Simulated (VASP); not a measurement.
## Mesh, vacuum, cutoff and functional for Na(111)

How far does the level below the vacuum of Na(111) depend on the numerical settings, and how far on the functional?

Main program and level: VASP 6.6.1; PBE; plane waves and PAW (Na), in the first sound run; inputs show where later runs differ.

This is a report of a sequence of runs, with most program output left out.

### 1. The structure

The cell holds 11 atoms: 11 Na. Its edges and angles: a = 5.982 Å, b = 5.982 Å, c = 30.211 Å, α = 90.0°, β = 90.0°, γ = 60.0°. Vacuum lies along c.

### 2. The base run

The base run sets the number that all others are held against.

INCAR

```
SYSTEM = Na
PREC = Normal
ENCUT = 350
EDIFF = 1E-06
NELM = 120
ISMEAR = 1
SIGMA = 0.1
LREAL = .FALSE.
ALGO = Normal
GGA = PE
NBANDS = 16
LORBIT = 11
LWAVE = .FALSE.
LCHARG = .FALSE.
KPAR = 4
IDIPOL = 3
LDIPOL = .TRUE.
DIPOL = 0.5 0.5 0.5
LVHAR = .TRUE.
LVACPOTAV = .TRUE.
NEDOS = 1500
```

POSCAR

```
Na
1.0
    5.9821233688      0.0000000000      0.0000000000
    2.9910616844      5.1806708060      0.0000000000
    0.0000000000      0.0000000000     30.2109581934
Na
11
Direct
    0.6666666667      0.6666666667      0.2979051489
    0.0000000000      0.0000000000      0.3383241191
    0.3333333333      0.3333333333      0.3787430894
    0.6666666667      0.6666666667      0.4191620596
    0.0000000000      0.0000000000      0.4595810298
    0.3333333333      0.3333333333      0.5000000000
    0.6666666667      0.6666666667      0.5404189702
    0.0000000000      0.0000000000      0.5808379404
    0.3333333333      0.3333333333      0.6212569106
    0.6666666667      0.6666666667      0.6616758809
    0.0000000000      0.0000000000      0.7020948511
```

KPOINTS

```
Automatic mesh
0
Gamma
6 6 1
0 0 0
```

Potentials, in the order of the species: Na (PBE family, release 64).

Started as:

```bash
mpirun -np 4 vasp_std
```

Elapsed: 28 s, on 4 MPI ranks of Intel Xeon Platinum 8259CL at 2.50GHz (Skylake/Cascade Lake), shared host; peak memory 1.3 GiB.

This run has no spin polarisation. Its electron count is odd, so without a moment it is a metal by construction. The data set Na keeps the semicore shell frozen, which is cheaper and a little less accurate.

Numbers from this step:

- electronic cycles: 21
- electrons: 11
- free energy (TOTEN): -13.35 eV
- energy at zero smearing: -13.36 eV
- Fermi energy: -1.065 eV
- metallic: yes
- dipole moment: 0, 0, 0 e·Å
- vacuum levels: 1.404, 1.404 eV
- work functions of the upper and lower face: 2.469, 2.469 eV
- highest filled level below the vacuum: 2.469 eV

The planar average of the electrostatic potential oscillates, so the rows of the table below give means over windows of 1.19 Å about each position, cut where the curve ends. Its maxima inside the range that stand out by 2 % of the span (Å: eV): 9.6: -0.437, 10.8: -0.385, 12.1: -0.378, 13.3: -0.339, 14.5: -0.370, 15.8: -0.370, 16.9: -0.339, 18.1: -0.378, 19.4: -0.385, 20.6: -0.437. Its minima: 9.1: -0.743, 10.2: -0.877, 11.4: -0.848, 12.6: -0.821, 13.9: -0.812, 15.1: -0.850, 16.3: -0.812, 17.6: -0.821, 18.8: -0.848, 20.0: -0.877, 21.1: -0.743.

Zero at the Fermi level. Planar average of the electrostatic potential against height; means over each step:

height (Å), planar average of the electrostatic potential (eV) and a bar from the least value:
```
     0.59       2.47 ##############################
     1.78       2.47 ##############################
     2.97       2.47 ##############################
     4.17       2.47 ##############################
     5.35       2.46 ##############################
     6.54       2.38 #############################
     7.73       1.85 ########################
     8.93      -0.27 ####
    10.12      -0.64 
    11.30      -0.60 
    12.49      -0.59 #
    13.69      -0.57 #
    14.88      -0.60 
    16.06      -0.58 #
    17.25      -0.57 #
    18.44      -0.60 
    19.63      -0.61 
    20.82      -0.57 #
    22.01       1.11 #################
    23.20       2.28 ############################
    24.39       2.45 ##############################
    25.58       2.47 ##############################
    26.77       2.47 ##############################
    27.96       2.47 ##############################
    29.15       2.47 ##############################
```

Density of states in the PAW spheres, an atom over height of the layer and energy from the Fermi level.

Values in states/eV, 22 rows by 11 columns, each cell a mean:
```
0.069 0.070 0.060 0.052 0.039 0.034 0.039 0.052 0.060 0.070 0.069
0.091 0.077 0.072 0.076 0.087 0.092 0.087 0.076 0.072 0.077 0.091
0.050 0.036 0.030 0.035 0.035 0.036 0.035 0.035 0.030 0.036 0.050
0.076 0.072 0.062 0.051 0.053 0.038 0.053 0.051 0.062 0.072 0.076
0.038 0.043 0.042 0.048 0.055 0.067 0.055 0.048 0.042 0.043 0.038
0.046 0.055 0.043 0.038 0.035 0.039 0.035 0.038 0.043 0.055 0.046
0.025 0.035 0.037 0.039 0.039 0.039 0.039 0.039 0.037 0.035 0.025
0.016 0.027 0.032 0.031 0.024 0.020 0.024 0.031 0.032 0.027 0.016
0.009 0.017 0.023 0.028 0.029 0.028 0.029 0.028 0.023 0.017 0.009
0.002 0.004 0.007 0.010 0.012 0.013 0.012 0.010 0.007 0.004 0.002
0.000 0.000 0.000 0.000 0.000 0.000 0.000 0.000 0.000 0.000 0.000
0.000 0.000 0.000 0.000 0.000 0.000 0.000 0.000 0.000 0.000 0.000
0.000 0.000 0.000 0.000 0.000 0.000 0.000 0.000 0.000 0.000 0.000
0.000 0.000 0.000 0.000 0.000 0.000 0.000 0.000 0.000 0.000 0.000
0.000 0.000 0.000 0.000 0.000 0.000 0.000 0.000 0.000 0.000 0.000
0.000 0.000 0.000 0.000 0.000 0.000 0.000 0.000 0.000 0.000 0.000
0.000 0.000 0.000 0.000 0.000 0.000 0.000 0.000 0.000 0.000 0.000
0.000 0.000 0.000 0.000 0.000 0.000 0.000 0.000 0.000 0.000 0.000
0.000 0.000 0.000 0.000 0.000 0.000 0.000 0.000 0.000 0.000 0.000
0.000 0.000 0.000 0.000 0.000 0.000 0.000 0.000 0.000 0.000 0.000
0.000 0.000 0.000 0.000 0.000 0.000 0.000 0.000 0.000 0.000 0.000
0.000 0.000 0.000 0.000 0.000 0.000 0.000 0.000 0.000 0.000 0.000
```
Columns: height of the layer (Å) from 9 to 21.2; rows upwards: energy from the Fermi level (eV) from -7.9 to 0.5.

Force by atom:

```tsv
atom	x (eV/Å)	y (eV/Å)	z (eV/Å)	size
Na1	0.0000	0.0000	0.0994	0.0994
Na2	0.0000	0.0000	0.0657	0.0657
Na3	0.0000	0.0000	-0.0592	0.0592
Na4	0.0000	0.0000	-0.0289	0.0289
Na5	0.0000	0.0000	-0.0009	0.0009
Na6	0.0000	0.0000	0.0000	0.0000
Na7	0.0000	0.0000	0.0009	0.0009
Na8	0.0000	0.0000	0.0289	0.0289
Na9	0.0000	0.0000	0.0592	0.0592
Na10	0.0000	0.0000	-0.0657	0.0657
Na11	0.0000	0.0000	-0.0994	0.0994
```

The highest filled level lies 2.47 eV below the vacuum at the upper face.

The map of layer states is cut here 0.5 eV above the Fermi level, so it leaves out the states above that.

### 3. Another mesh, mesh points along a 3, k-mesh 3×3×1

The mesh decides how well the Fermi level or the band edge is found.

Changes to INCAR since step 2:

```diff
@@ -14,3 +14,3 @@
 LCHARG = .FALSE.
-KPAR = 4
+NCORE = 4
 IDIPOL = 3
@@ -20,2 +20 @@
 LVACPOTAV = .TRUE.
-NEDOS = 1500
```

POSCAR is that of step 2.

KPOINTS

```
Automatic mesh
0
Gamma
3 3 1
0 0 0
```

Started as:

```bash
mpirun -np 4 vasp_std
```

Elapsed: 11 s, on 4 MPI ranks; peak memory 0.68 GiB; 36 s of CPU time.

Numbers from this step:

```
electronic cycles                          : 22
free energy (TOTEN)                        : -13.39 eV
energy at zero smearing                    : -13.38 eV
Fermi energy                               : -1.277 eV
vacuum levels                              : 1.428, 1.428 eV
work functions of the upper and lower face : 2.705, 2.705 eV
highest filled level below the vacuum      : 2.705 eV
```

Force by atom:

```tsv
atom	x (eV/Å)	y (eV/Å)	z (eV/Å)	size
Na1	0.0000	0.0000	0.0629	0.0629
Na2	0.0000	0.0000	0.0758	0.0758
Na3	0.0000	0.0000	0.0063	0.0063
Na4	0.0000	0.0000	-0.0204	0.0204
Na5	0.0000	0.0000	-0.0449	0.0449
Na6	0.0000	0.0000	0.0000	0.0000
Na7	0.0000	0.0000	0.0449	0.0449
Na8	0.0000	0.0000	0.0204	0.0204
Na9	0.0000	0.0000	-0.0063	0.0063
Na10	0.0000	0.0000	-0.0758	0.0758
Na11	0.0000	0.0000	-0.0629	0.0629
```

Against the base run its depth below the vacuum changes by +0.24 eV and the energy by -2.2 meV an atom.

### 4. Another mesh, mesh points along a 3, k-mesh 3×3×1 (run 2)

INCAR is that of step 3.

POSCAR is that of step 3.

KPOINTS is that of step 3.

Started as:

```bash
mpirun -np 4 vasp_std
```

Wall time 11 s (4 MPI ranks); peak memory 0.68 GiB; 36 s of CPU time.

Against the base run its depth below the vacuum changes by +0.24 eV and the energy by -2.2 meV an atom.

### 5. Another mesh, mesh points along a 9, k-mesh 9×9×1

Changes to INCAR since step 4:

```diff
@@ -14,3 +14,3 @@
 LCHARG = .FALSE.
-NCORE = 4
+KPAR = 4
 IDIPOL = 3
```

POSCAR is that of step 4.

KPOINTS

```
Automatic mesh
0
Gamma
9 9 1
0 0 0
```

Started as:

```bash
mpirun -np 4 vasp_std
```

The job ended after 35 s (4 MPI ranks; peak memory 1.4 GiB; 2.2 min of CPU time).

Against the base run its depth below the vacuum changes by +0.10 eV and the energy by -1.9 meV an atom.

### 6. Comparing the runs

Times are for 4 MPI ranks of Intel Xeon Platinum 8259CL at 2.50GHz (Skylake/Cascade Lake), shared host. The series side by side:

```tsv
no.	mesh points along a	highest filled level below the vacuum (eV)	energy at zero smearing (eV)	time	memory (GiB)
1	3	2.705	-13.38	11 s	0.68
2	3	2.705	-13.38	11 s	0.68
3	9	2.565	-13.38	35 s	1.4
```

### 7. Another vacuum, vacuum width 5

Too little vacuum lets the faces of neighbouring images overlap, and too much only costs plane waves.

INCAR is that of step 5.

POSCAR

```
Na
1.0
    5.9821233688      0.0000000000      0.0000000000
    2.9910616844      5.1806708060      0.0000000000
    0.0000000000      0.0000000000     17.2109581934
Na
11
Direct
    0.6666666667      0.6666666667      0.1452562938
    0.0000000000      0.0000000000      0.2162050350
    0.3333333333      0.3333333333      0.2871537763
    0.6666666667      0.6666666667      0.3581025175
    0.0000000000      0.0000000000      0.4290512588
    0.3333333333      0.3333333333      0.5000000000
    0.6666666667      0.6666666667      0.5709487412
    0.0000000000      0.0000000000      0.6418974825
    0.3333333333      0.3333333333      0.7128462237
    0.6666666667      0.6666666667      0.7837949650
    0.0000000000      0.0000000000      0.8547437062
```

KPOINTS

```
Automatic mesh
0
Gamma
6 6 1
0 0 0
```

Started as:

```bash
mpirun -np 4 vasp_std
```

Run time: 12 s. Hardware: 4 MPI ranks; peak memory 0.94 GiB; 40 s of CPU time.

Numbers from this step:

* electronic cycles: 15
* free energy (TOTEN): -13.35 eV
* energy at zero smearing: -13.36 eV
* Fermi energy: -0.1435 eV

Force by atom:

```tsv
atom	x (eV/Å)	y (eV/Å)	z (eV/Å)	size
Na1	0.0000	0.0000	0.0077	0.0077
Na2	0.0000	0.0000	0.0506	0.0506
Na3	0.0000	0.0000	-0.0369	0.0369
Na4	0.0000	0.0000	-0.0280	0.0280
Na5	0.0000	0.0000	-0.0192	0.0192
Na6	0.0000	0.0000	0.0000	0.0000
Na7	0.0000	0.0000	0.0192	0.0192
Na8	0.0000	0.0000	0.0280	0.0280
Na9	0.0000	0.0000	0.0369	0.0369
Na10	0.0000	0.0000	-0.0506	0.0506
Na11	0.0000	0.0000	-0.0077	0.0077
```

The program found no flat vacuum in this gap and printed no vacuum level, so no level below the vacuum can be given.

### 8. Another vacuum, vacuum width 8

INCAR is that of step 7.

POSCAR

```
Na
1.0
    5.9821233688      0.0000000000      0.0000000000
    2.9910616844      5.1806708060      0.0000000000
    0.0000000000      0.0000000000     20.2109581934
Na
11
Direct
    0.6666666667      0.6666666667      0.1979124375
    0.0000000000      0.0000000000      0.2583299500
    0.3333333333      0.3333333333      0.3187474625
    0.6666666667      0.6666666667      0.3791649750
    0.0000000000      0.0000000000      0.4395824875
    0.3333333333      0.3333333333      0.5000000000
    0.6666666667      0.6666666667      0.5604175125
    0.0000000000      0.0000000000      0.6208350250
    0.3333333333      0.3333333333      0.6812525375
    0.6666666667      0.6666666667      0.7416700500
    0.0000000000      0.0000000000      0.8020875625
```

KPOINTS is that of step 7.

Started as:

```bash
mpirun -np 4 vasp_std
```

Elapsed: 14 s, on 4 MPI ranks; peak memory 1 GiB; 50 s of CPU time.

The program found no flat vacuum in this gap and printed no vacuum level, so no level below the vacuum can be given.

### 9. Another vacuum, vacuum width 24

INCAR is that of step 8.

POSCAR

```
Na
1.0
    5.9821233688      0.0000000000      0.0000000000
    2.9910616844      5.1806708060      0.0000000000
    0.0000000000      0.0000000000     36.2109581934
Na
11
Direct
    0.6666666667      0.6666666667      0.3313913964
    0.0000000000      0.0000000000      0.3651131171
    0.3333333333      0.3333333333      0.3988348378
    0.6666666667      0.6666666667      0.4325565586
    0.0000000000      0.0000000000      0.4662782793
    0.3333333333      0.3333333333      0.5000000000
    0.6666666667      0.6666666667      0.5337217207
    0.0000000000      0.0000000000      0.5674434414
    0.3333333333      0.3333333333      0.6011651622
    0.6666666667      0.6666666667      0.6348868829
    0.0000000000      0.0000000000      0.6686086036
```

KPOINTS is that of step 8.

Started as:

```bash
mpirun -np 4 vasp_std
```

The job ended after 31 s (4 MPI ranks; peak memory 1.6 GiB; 1.9 min of CPU time).

Against the base run its depth below the vacuum changes by +0.00 eV and the energy by +0.0 meV an atom.

### 10. Side by side

Times are for 4 MPI ranks of Intel Xeon Platinum 8259CL at 2.50GHz (Skylake/Cascade Lake), shared host. The runs compared:

```tsv
no.	vacuum width	electronic cycles	free energy (TOTEN) (eV)	pressure (GPa)	time	memory (GiB)
1	5	15	-13.35	-0.3329	12 s	0.94
2	8	16	-13.34	-0.2527	14 s	1.0
3	24	21	-13.35	-0.1424	31 s	1.6
```

### 11. A lower cutoff, ENCUT 210

A lower cutoff is cheaper, and the test is whether a potential difference survives it better than the total energy.

Changes to INCAR since step 9:

```diff
@@ -2,3 +2,3 @@
 PREC = Normal
-ENCUT = 350
+ENCUT = 210
 EDIFF = 1E-06
```

POSCAR

```
Na
1.0
    5.9821233688      0.0000000000      0.0000000000
    2.9910616844      5.1806708060      0.0000000000
    0.0000000000      0.0000000000     30.2109581934
Na
11
Direct
    0.6666666667      0.6666666667      0.2979051489
    0.0000000000      0.0000000000      0.3383241191
    0.3333333333      0.3333333333      0.3787430894
    0.6666666667      0.6666666667      0.4191620596
    0.0000000000      0.0000000000      0.4595810298
    0.3333333333      0.3333333333      0.5000000000
    0.6666666667      0.6666666667      0.5404189702
    0.0000000000      0.0000000000      0.5808379404
    0.3333333333      0.3333333333      0.6212569106
    0.6666666667      0.6666666667      0.6616758809
    0.0000000000      0.0000000000      0.7020948511
```

KPOINTS is that of step 9.

Started as:

```bash
mpirun -np 4 vasp_std
```

Run time: 13 s. Hardware: 4 MPI ranks; peak memory 0.89 GiB.

Numbers from this step:

```
energy at zero smearing                    : -13.35 eV
Fermi energy                               : -1.065 eV
vacuum levels                              : 1.404, 1.404 eV
work functions of the upper and lower face : 2.469, 2.469 eV
highest filled level below the vacuum      : 2.469 eV
```

Against the base run its depth below the vacuum changes by +0.00 eV and the energy by +0.0 meV an atom.

### 12. A lower cutoff, ENCUT 280

Changes to INCAR since step 11:

```diff
@@ -2,3 +2,3 @@
 PREC = Normal
-ENCUT = 210
+ENCUT = 280
 EDIFF = 1E-06
```

POSCAR is that of step 11.

KPOINTS is that of step 11.

Started as:

```bash
mpirun -np 4 vasp_std
```

It took 13 s on 4 MPI ranks; peak memory 1.1 GiB.

This step gave:

```
electronic cycles                          : 17
Fermi energy                               : -1.067 eV
vacuum levels                              : 1.399, 1.399 eV
work functions of the upper and lower face : 2.466, 2.466 eV
highest filled level below the vacuum      : 2.466 eV
```

Against the base run its depth below the vacuum changes by -0.00 eV and the energy by +0.0 meV an atom.

### 13. Another smearing width, SIGMA 0.02

The width trades sharpness at the Fermi level against the mesh needed.

Changes to INCAR since step 12:

```diff
@@ -2,3 +2,3 @@
 PREC = Normal
-ENCUT = 280
+ENCUT = 350
 EDIFF = 1E-06
@@ -6,3 +6,3 @@
 ISMEAR = 1
-SIGMA = 0.1
+SIGMA = 0.02
 LREAL = .FALSE.
```

POSCAR is that of step 12.

KPOINTS is that of step 12.

Started as:

```bash
mpirun -np 4 vasp_std
```

The job ended after 26 s (4 MPI ranks; peak memory 1.3 GiB; 97 s of CPU time).

Numbers from this step:

```
electronic cycles                          : 21
Fermi energy                               : -1.057 eV
vacuum levels                              : 1.41, 1.41 eV
work functions of the upper and lower face : 2.467, 2.467 eV
highest filled level below the vacuum      : 2.467 eV
```

Against the base run its depth below the vacuum changes by -0.00 eV and the energy by +0.5 meV an atom.

### 14. Another smearing width, SIGMA 0.4

Changes to INCAR since step 13:

```diff
@@ -6,3 +6,3 @@
 ISMEAR = 1
-SIGMA = 0.02
+SIGMA = 0.4
 LREAL = .FALSE.
```

POSCAR is that of step 13.

KPOINTS is that of step 13.

Started as:

```bash
mpirun -np 4 vasp_std
```

It took 26 s on 4 MPI ranks; peak memory 1.3 GiB; 98 s of CPU time.

This step gave:

```yaml
free_energy_toten: -13.36 eV
fermi_energy: -1.134 eV
vacuum_levels: 1.422, 1.422 eV
work_functions_of_the_upper_and_lower_face: 2.556, 2.556 eV
highest_filled_level_below_the_vacuum: 2.556 eV
```

Against the base run its depth below the vacuum changes by +0.09 eV and the energy by +0.5 meV an atom.

### 15. Cost and result by level

Times are for 4 MPI ranks of Intel Xeon Platinum 8259CL at 2.50GHz (Skylake/Cascade Lake), shared host. Results by setting:

```tsv
no.	run	electronic cycles	cutoff used less the lowest (eV)	pressure (GPa)	highest filled level below the vacuum (eV)	time	memory (GiB)
1	base run	21	140	-0.1707	2.469	28 s	1.3
2	series over the cutoff	21	0	-0.1725	2.469	13 s	0.89
3	series over the cutoff	17	70	-0.1709	2.466	13 s	1.1
4	series over the smearing	21	140	-0.1714	2.467	26 s	1.3
5	series over the smearing	21	140	-0.1722	2.556	26 s	1.3
```

### 16. Another level, functional LDA, disp none

This step: LDA; plane waves and PAW (Na) (VASP 6.6.1).

Beside the numerical settings stands the choice of exchange and correlation.

Changes to INCAR since step 14:

```diff
@@ -6,6 +6,6 @@
 ISMEAR = 1
-SIGMA = 0.4
+SIGMA = 0.1
 LREAL = .FALSE.
 ALGO = Normal
-GGA = PE
+GGA = CA
 NBANDS = 16
```

POSCAR is that of step 14.

KPOINTS is that of step 14.

Started as:

```bash
mpirun -np 4 vasp_std
```

The job ended after 20 s (4 MPI ranks; peak memory 1.1 GiB).

(Part 1 of 2 ends here.)

[Lines on the potential files, build, host, timing and source positions are cut from VASP's logs without a mark.]

[Logs are printed without paths, hosts, clocks, repeated set-up lines and the standing remarks that a program may print on its own settings, such as how far it seeks lower states.]

[Hosts, paths, dates, database ids (printed as entryN), source tags and the programs' standing remarks are cut or masked in the printed files.]

[Runs that stopped without an error message from VASP are left out.]

[In band tables of VASP the shares of atoms and orbitals are scaled to a sum of 1 inside the atoms' spheres.]
